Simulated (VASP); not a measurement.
## Ba2CaMoO6: formation energy of a point defect

How easily does a point defect form in Ba2CaMoO6? The host is relaxed first, then a supercell is run with and without the defect. The start is a cell from a database of measured crystal structures.

Calculated with VASP 6.6.1; PBEsol, no spin polarisation; plane waves and PAW (Ba_sv, Mo, Ca_pv, O).

**1. Starting point**

Symmetry: Fm-3m, No. 225, cubic system. The conventional cell has a = 8.380 Å, b = 8.380 Å, c = 8.380 Å, α = 90.00°, β = 90.00°, γ = 90.00°. Ba has 12 O at 2.97 Å nearest. Nearest to Mo lie 6 O at 1.91 Å. Nearest to Ca lie 6 O at 2.28 Å. Nearest to O lie 1 Mo at 1.91 Å and 1 Ca at 2.28 Å and 4 Ba at 2.97 Å. Farther neighbours and most contacts between anions are not listed.

Structure file:

```cif
data_structure
_symmetry_space_group_name_H-M 'Fm-3m'
_symmetry_Int_Tables_number 225
_cell_length_a 8.3801
_cell_length_b 8.3801
_cell_length_c 8.3801
_cell_angle_alpha 90.000
_cell_angle_beta 90.000
_cell_angle_gamma 90.000
_cell_volume 588.50
loop_
_atom_site_label
_atom_site_type_symbol
_atom_site_symmetry_multiplicity
_atom_site_Wyckoff_symbol
_atom_site_fract_x
_atom_site_fract_y
_atom_site_fract_z
_atom_site_occupancy
Ba1 Ba 8 c 0.25000 0.25000 0.75000 1
Mo1 Mo 4 b 0.50000 0.00000 0.00000 1
Ca1 Ca 4 a 0.00000 0.00000 0.00000 1
O1 O 24 e 0.00000 0.00000 0.72814 1
```

**2. Relaxing the host crystal**

The later steps need the crystal at this functional's own lattice; a raised cutoff keeps the stress reliable while the cell changes.

INCAR

```
SYSTEM = Ba2CaMoO6
PREC = Normal
ENCUT = 520
EDIFF = 1E-05
NELM = 120
ISMEAR = 0
SIGMA = 0.05
LREAL = Auto
ALGO = Fast
GGA = PS
NBANDS = 45
LORBIT = 11
LWAVE = .FALSE.
LCHARG = .FALSE.
KPAR = 2
NCORE = 2
IBRION = 2
NSW = 40
ISIF = 3
EDIFFG = -0.03
POTIM = 0.4
```

POSCAR

```
Ba2CaMoO6
1.0
    0.0000000000      4.1900565000      4.1900565000
    4.1900565000      0.0000000000      4.1900565000
    4.1900565000      4.1900565000      0.0000000000
Ba Mo Ca O
2 1 1 6
Direct
    0.7500000000      0.7500000000      0.7500000000
    0.2500000000      0.2500000000      0.2500000000
    0.5000000000      0.5000000000      0.5000000000
    0.0000000000      0.0000000000      0.0000000000
    0.7281400000      0.7281400000      0.2718600000
    0.2718600000      0.2718600000      0.7281400000
    0.7281400000      0.2718600000      0.7281400000
    0.2718600000      0.7281400000      0.7281400000
    0.2718600000      0.7281400000      0.2718600000
    0.7281400000      0.2718600000      0.2718600000
```

KPOINTS

```
Automatic mesh
0
Gamma
3 3 3
0 0 0
```

PAW data sets: Ba_sv, Mo, Ca_pv and O (PBE family, release 64).

Launch:

```sh
mpirun -np 4 vasp_std
```

What it wrote:

```text
[banner, memory and clock lines left out]
running    4 mpi-ranks, on    1 nodes
 distrk:  each k-point on    2 cores,    2 groups
 distr:  one band on    2 cores,    1 groups

 POSCAR found type information on POSCAR BaMoCaO
 POSCAR found :  4 types and      10 ions
|                                                                             |
|               ----> ADVICE to this user running VASP <----                  |
|                                                                             |
|     You enforced a specific xc type in the INCAR file but a different       |
|     [... a line on the potential file left out ...]
|     I HOPE YOU KNOW WHAT YOU ARE DOING!                                     |
|                                                                             |

 LDA part: xc-table for (Slater+PW92), standard interpolation
 POSCAR, INCAR and KPOINTS ok, starting setup
 FFT: planning ... GRIDC
 FFT: planning ... GRID_SOFT
 FFT: planning ... GRID
 WAVECAR not read
 entering main loop
       N       E                     dE             d eps       ncg     rms          rms(c)
DAV:   1     0.912085373266E+03    0.91209E+03   -0.29593E+04   376   0.189E+03
DAV:   2     0.767202028429E+02   -0.83537E+03   -0.79345E+03   463   0.516E+02
DAV:   3    -0.808457661467E+02   -0.15757E+03   -0.15429E+03   465   0.190E+02
DAV:   4    -0.920396584277E+02   -0.11194E+02   -0.11159E+02   568   0.524E+01
DAV:   5    -0.922930274579E+02   -0.25337E+00   -0.25306E+00   536   0.722E+00    0.627E+01
RMM:   6    -0.771592006588E+02    0.15134E+02   -0.83802E+01   503   0.316E+01    0.927E+00
RMM:   7    -0.763247574347E+02    0.83444E+00   -0.63550E+00   503   0.134E+01    0.103E+01
RMM:   8    -0.763021206333E+02    0.22637E-01   -0.24849E+00   529   0.753E+00    0.188E+00
RMM:   9    -0.763004316690E+02    0.16890E-02   -0.56709E-01   564   0.310E+00    0.609E-01
RMM:  10    -0.763142286976E+02   -0.13797E-01   -0.16534E-01   586   0.154E+00    0.632E-01
RMM:  11    -0.763153513127E+02   -0.11226E-02   -0.44647E-02   582   0.881E-01    0.656E-01
RMM:  12    -0.763760236985E+02   -0.60672E-01   -0.24928E-01   515   0.190E+00    0.146E+00
RMM:  13    -0.763175880009E+02    0.58436E-01   -0.11834E-01   505   0.147E+00    0.361E-01
RMM:  14    -0.763185889167E+02   -0.10009E-02   -0.42051E-02   565   0.778E-01    0.120E-01
RMM:  15    -0.763192544795E+02   -0.66556E-03   -0.79127E-03   563   0.361E-01    0.677E-02
RMM:  16    -0.763197981432E+02   -0.54366E-03   -0.45875E-03   543   0.216E-01    0.725E-02
RMM:  17    -0.763199847536E+02   -0.18661E-03   -0.45573E-03   552   0.221E-01    0.291E-02
RMM:  18    -0.763201904404E+02   -0.20569E-03   -0.22321E-03   509   0.155E-01    0.236E-02
RMM:  19    -0.763202866618E+02   -0.96221E-04   -0.11194E-03   439   0.112E-01    0.216E-02
RMM:  20    -0.763203590732E+02   -0.72411E-04   -0.87455E-04   421   0.100E-01    0.128E-02
RMM:  21    -0.763204167827E+02   -0.57710E-04   -0.60221E-04   330   0.876E-02    0.130E-02
RMM:  22    -0.763204734150E+02   -0.56632E-04   -0.58733E-04   316   0.808E-02    0.131E-02
RMM:  23    -0.763205011410E+02   -0.27726E-04   -0.27962E-04   305   0.778E-02    0.152E-02
RMM:  24    -0.763205362241E+02   -0.35083E-04   -0.39108E-04   298   0.746E-02    0.141E-02
RMM:  25    -0.763205462396E+02   -0.10015E-04   -0.12104E-04   291   0.698E-02    0.132E-02
RMM:  26    -0.763205692542E+02   -0.23015E-04   -0.25503E-04   279   0.674E-02    0.124E-02
RMM:  27    -0.763205732882E+02   -0.40340E-05   -0.50018E-05   267   0.655E-02
   1 F= -.76320573E+02 E0= -.76320573E+02  d E =-.763206E+02
 curvature:   0.00 expect dE= 0.000E+00 dE for cont linesearch  0.000E+00
 trial: gam= 0.00000 g(F)=  0.167E+00 g(S)=  0.289E-01 ort = 0.000E+00 (trialstep = 0.100E+01)
 search vector abs. value=  0.196E+00
 bond charge predicted
       N       E                     dE             d eps       ncg     rms          rms(c)
DAV:   1    -0.763380899856E+02   -0.17521E-01   -0.38859E+01   418   0.330E+01    0.636E+00
RMM:   2    -0.763390087516E+02   -0.91877E-03   -0.10905E+00   478   0.620E+00    0.495E+00
RMM:   3    -0.763260885415E+02    0.12920E-01   -0.13836E-01   520   0.214E+00    0.178E+00
RMM:   4    -0.763210542424E+02    0.50343E-02   -0.48633E-02   531   0.118E+00    0.343E-01
RMM:   5    -0.763207618819E+02    0.29236E-03   -0.61939E-03   537   0.463E-01    0.143E-01
RMM:   6    -0.763208973470E+02   -0.13547E-03   -0.25388E-03   559   0.243E-01    0.503E-02
RMM:   7    -0.763210812806E+02   -0.18393E-03   -0.19922E-03   539   0.208E-01    0.932E-02
RMM:   8    -0.763208891046E+02    0.19218E-03   -0.59847E-04   502   0.130E-01    0.201E-02
RMM:   9    -0.763209081046E+02   -0.19000E-04   -0.30011E-04   491   0.888E-02    0.192E-02
RMM:  10    -0.763209088262E+02   -0.72154E-06   -0.44356E-05   367   0.534E-02
   2 F= -.76320909E+02 E0= -.76320909E+02  d E =-.335538E-03
[...]
WARNING in EDDRMM: call to ZHEGV failed, returncode =   6  3     21
[...]
3 F= -.76368849E+02 E0= -.76368849E+02  d E =-.482757E-01
 curvature:  -0.26 expect dE=-0.425E-02 dE for cont linesearch -0.610E-05
 trial: gam= 0.09508 g(F)=  0.200E-02 g(S)=  0.145E-01 ort =-0.215E-02 (trialstep = 0.899E+00)
 search vector abs. value=  0.178E-01
 bond charge predicted
       N       E                     dE             d eps       ncg     rms          rms(c)
DAV:   1    -0.764189390147E+02   -0.50095E-01   -0.23296E+00   504   0.941E+00    0.148E+00
RMM:   2    -0.763809189793E+02    0.38020E-01   -0.15038E-01   473   0.203E+00    0.518E-01
RMM:   3    -0.763771916576E+02    0.37273E-02   -0.32134E-02   512   0.976E-01    0.264E-01
RMM:   4    -0.763770569716E+02    0.13469E-03   -0.72727E-03   548   0.452E-01    0.110E-01
RMM:   5    -0.763769115244E+02    0.14545E-03   -0.25976E-03   533   0.304E-01    0.487E-02
RMM:   6    -0.763769068173E+02    0.47071E-05   -0.49311E-04   520   0.129E-01    0.234E-02
RMM:   7    -0.763769766970E+02   -0.69880E-04   -0.56751E-04   517   0.112E-01    0.443E-02
RMM:   8    -0.763769260046E+02    0.50692E-04   -0.20358E-04   454   0.789E-02    0.374E-03
RMM:   9    -0.763769347786E+02   -0.87740E-05   -0.86772E-05   406   0.443E-02
   4 F= -.76376935E+02 E0= -.76376935E+02  d E =-.808576E-02
 trial-energy change:   -0.008086  1 .order   -0.007683   -0.014629   -0.000738
 step:   0.9389(harm=  0.9463)  dis= 0.00630  next Energy=   -76.376951 (dE=-0.810E-02)
 reached required accuracy - stopping structural energy minimisation
```

Run time: 57 s. Hardware: 4 MPI ranks of AMD EPYC 7R43, shared host; peak memory 0.69 GiB.

Lines that name or quote the potential files are left out of all logs, and their timing lines are given in words.

Parts of OUTCAR (step 2):

```text
ion  position               nearest neighbor table
   1  0.750  0.750  0.750-   6 2.97   8 2.97   9 2.97   6 2.97   7 2.97  10 2.97   5 2.97   9 2.97
                            10 2.97   5 2.97   7 2.97   8 2.97   3 3.63   3 3.63   3 3.63   4 3.63
   2  0.250  0.250  0.250-   6 2.97   9 2.97  10 2.97   6 2.97   7 2.97   8 2.97   5 2.97   8 2.97
                             9 2.97   5 2.97   7 2.97  10 2.97   4 3.63   4 3.63   3 3.63   4 3.63
   3  0.500  0.500  0.500-   5 1.91   6 1.91   7 1.91   8 1.91   9 1.91  10 1.91   2 3.63   2 3.63
                             2 3.63   1 3.63   1 3.63   1 3.63   2 3.63   1 3.63
   4  0.000  0.000  0.000-   5 2.28   6 2.28   7 2.28   8 2.28   9 2.28  10 2.28   1 3.63   1 3.63
                             1 3.63   2 3.63   2 3.63   2 3.63   2 3.63   1 3.63
   5  0.728  0.728  0.272-   3 1.91   4 2.28   1 2.97   2 2.97   2 2.97   1 2.97
   6  0.272  0.272  0.728-   3 1.91   4 2.28   2 2.97   2 2.97   1 2.97   1 2.97
   7  0.728  0.272  0.728-   3 1.91   4 2.28   1 2.97   2 2.97   2 2.97   1 2.97
   8  0.272  0.728  0.728-   3 1.91   4 2.28   1 2.97   2 2.97   2 2.97   1 2.97
   9  0.272  0.728  0.272-   3 1.91   4 2.28   2 2.97   2 2.97   1 2.97   1 2.97
  10  0.728  0.272  0.272-   3 1.91   4 2.28   2 2.97   2 2.97   1 2.97   1 2.97

  LATTYP: Found a face centered cubic cell.
 ALAT       =     8.3801130000

 Subroutine GETGRP returns: Found 48 space group operations
 (whereof 48 operations were pure point group operations)

The static configuration has the point symmetry O_h .

 Found      4 irreducible k-points:

   k-points           NKPTS =      4   k-points in BZ     NKDIM =      4   number of bands    NBANDS=     45

   dimension x,y,z NGX =    36 NGY =   36 NGZ =   36
   dimension x,y,z NGXF=    72 NGYF=   72 NGZF=   72

   ENCUT  =  520.0 eV  38.22 Ry    6.18 a.u.  11.02 11.02 11.02*2*pi/ulx,y,z

   NELECT =      70.0000    total number of electrons

 k-points in reciprocal lattice and weights: Automatic mesh
   0.00000000  0.00000000  0.00000000       0.037
   0.33333333  0.00000000  0.00000000       0.296
   0.33333333  0.33333333  0.00000000       0.222
  -0.33333333  0.33333333  0.00000000       0.444

 average (electrostatic) potential at core
       1 -35.1496       2 -35.1496       3 -41.8898       4 -44.2794       5 -71.0005
       6 -71.0005       7 -71.0005       8 -71.0005       9 -71.0005      10 -71.0005

 E-fermi :   2.4719

 k-point     1 :       0.0000    0.0000    0.0000
  band No.  band energies     occupation
    ...
     31       1.9858      2.00000
     32       1.9858      2.00000
     33       2.2361      2.00000
     34       2.2361      2.00000
     35       2.2361      2.00000
     36       4.5015      0.00000
     37       4.5015      0.00000
     38       4.5015      0.00000
     39       6.7294      0.00000
     40       6.7294      0.00000
    ...

 k-point     2 :       0.3333    0.0000    0.0000
  band No.  band energies     occupation
    ...
     31       1.6119      2.00000
     32       1.6119      2.00000
     33       1.8579      2.00000
     34       1.8579      2.00000
     35       2.0254      2.00000
     36       4.7135      0.00000
     37       4.8276      0.00000
     38       4.8277      0.00000
     39       7.8795      0.00000
     40       7.8809      0.00000
    ...

 k-point     3 :       0.3333    0.3333    0.0000
  band No.  band energies     occupation
    ...
     31       1.5659      2.00000
     32       1.5659      2.00000
     33       1.8072      2.00000
     34       1.8072      2.00000
     35       2.1784      2.00000
     36       4.2181      0.00000
     37       5.1417      0.00000
     38       5.1417      0.00000
     39       7.9757      0.00000
     40       8.1482      0.00000
    ...

  Total       -0.0991377     -0.0991377     -0.0991377      0.0000000      0.0000000     -0.0000000
  in kB       -1.0807778     -1.0807778     -1.0807778      0.0000000      0.0000000     -0.0000000
  external PRESSURE =      -1.0807778 kB  Pullay stress =       0.0000000 kB

  energy-cutoff  :      520.00
  volume of cell :      146.96
      direct lattice vectors                 reciprocal lattice vectors
    -0.000000000  4.188523870  4.188523870    -0.119373797  0.119373797  0.119373797
     4.188523870 -0.000000000  4.188523870     0.119373797 -0.119373797  0.119373797
     4.188523870  4.188523870 -0.000000000     0.119373797  0.119373797 -0.119373797

 POSITION                                       TOTAL-FORCE (eV/Angst)
 -----------------------------------------------------------------------------------
      6.28279      6.28279      6.28279         0.000000      0.000000      0.000000
      2.09426      2.09426      2.09426        -0.000000      0.000000      0.000000
      4.18852      4.18852      4.18852        -0.000000      0.000000      0.000000
      4.18852      4.18852      8.37705         0.000000      0.000000      0.000000
      4.18852      4.18852      6.12192         0.000000      0.000000     -0.007201
      4.18852      4.18852      2.25513         0.000000      0.000000      0.007201
      4.18852      6.12192      4.18852         0.000000     -0.007201      0.000000
      6.12192      4.18852      4.18852        -0.007201      0.000000      0.000000
      4.18852      2.25513      4.18852         0.000000      0.007201     -0.000000
      2.25513      4.18852      4.18852         0.007201      0.000000     -0.000000
 -----------------------------------------------------------------------------------
    total drift:                               -0.000000     -0.000000     -0.000000

  FREE ENERGIE OF THE ION-ELECTRON SYSTEM (eV)
  ---------------------------------------------------
  free  energy   TOTEN  =       -76.3769347786 eV

  energy  without entropy=      -76.3769347786  energy(sigma->0) =      -76.37693478

 reached required accuracy - stopping structural energy minimisation

 total charge
# of ion       s       p       d       tot
------------------------------------------
    1        1.993   5.609   0.255   7.857
    2        1.993   5.609   0.255   7.857
    3        0.577   1.019   4.133   5.730
    4        0.273   6.330   0.877   7.480
    5        1.563   3.431   0.000   4.994
    6        1.563   3.431   0.000   4.994
    7        1.563   3.431   0.000   4.994
    8        1.563   3.431   0.000   4.994
    9        1.563   3.431   0.000   4.994
   10        1.563   3.431   0.000   4.994
--------------------------------------------------
tot         14.214  39.152   5.521  58.886

[... 1 further part left out ...]
```

This run has no spin polarisation, so a moment on Mo, if there is one, isn't seen. The gap is read on the k-mesh alone, so it is an upper bound where the band edges lie off the mesh. LASPH is off, so gradient terms of the non-spherical density inside the spheres are left out; for open d or f shells this can shift gaps and moments. Harder data sets than Ba_sv exist (the GW ones), and pressures, volumes and forces can shift noticeably with them. The PAW data sets were made with PBE, which is usual practice but a small mismatch for other functionals. The data set Mo keeps the semicore shell frozen, which is cheaper and a little less accurate. The run keeps the 48 symmetry operations of its start, so it cannot find a distortion of lower symmetry.

Step by step:

```
step  energy less that of the first step (eV)  largest force (eV/Å)  pressure (GPa)  volume (Å³)
   1                                   0.0000                0.8497            1.72       147.13
   2                                  -0.0003                0.6121           -3.64       149.83
   3                                  -0.0483                0.0930           -1.21       148.46
   4                                  -0.0564                0.0072           -0.11       146.96
```

```
conventional cell, symmetrised  before  after  change
                         a (Å)   8.380  8.377  -0.0 %
                         b (Å)   8.380  8.377  -0.0 %
                         c (Å)   8.380  8.377  -0.0 %
              volume (Å³/atom)   14.71  14.70  -0.1 %
```

The atoms that moved most (Å, as changes of fractional coordinates times the final cell):

```
atom      dx      dy      dz  length
  O8   0.022   0.000   0.000   0.022
  O7   0.000   0.022   0.000   0.022
  O6   0.000   0.000  -0.022   0.022
  O5   0.000   0.000   0.022   0.022
 O10  -0.022   0.000   0.000   0.022
  O9   0.000  -0.022   0.000   0.022
```

Final coordinates:

```xyz
10
Lattice="0.0000 4.1885 4.1885 4.1885 0.0000 4.1885 4.1885 4.1885 0.0000" Properties=species:S:1:pos:R:3 pbc="T T T"
Ba    6.2828    6.2828    6.2828
Ba    2.0943    2.0943    2.0943
Mo    4.1885    4.1885    4.1885
Ca    0.0000    0.0000    0.0000
O     4.1885    4.1885    6.1219
O     4.1885    4.1885    2.2551
O     4.1885    6.1219    4.1885
O     6.1219    4.1885    4.1885
O     4.1885    2.2551    4.1885
O     2.2551    4.1885    4.1885
```

A gap read on the k-mesh alone can miss the band edges.

This step gave:

```yaml
electronic_cycles: 54
electrons: 70
free_energy_toten: -76.3769 eV
fermi_energy: 2.472 eV
labelled_metallic_from_the_levels_on_this_mesh: no
gap_on_the_k_mesh: 1.982 eV
least_direct_gap_on_the_k_mesh: 2.040 eV
```

The run ended after 4 ionic steps, 0.056 eV below its first step, once forces and stress met EDIFFG = -0.03.

(Part 1 of 4 ends here.)

[Lines on the potential files, build, host, timing and source positions are cut from VASP's logs without a mark.]

[Logs are printed without paths, hosts, clocks, repeated set-up lines and the standing remarks that a program may print on its own settings, such as how far it seeks lower states.]

[Hosts, paths, dates, database ids (printed as entryN), source tags and the programs' standing remarks are cut or masked in the printed files.]

[In band tables of VASP the shares of atoms and orbitals are scaled to a sum of 1 inside the atoms' spheres.]

[Runs that stopped without an error message from VASP are left out.]
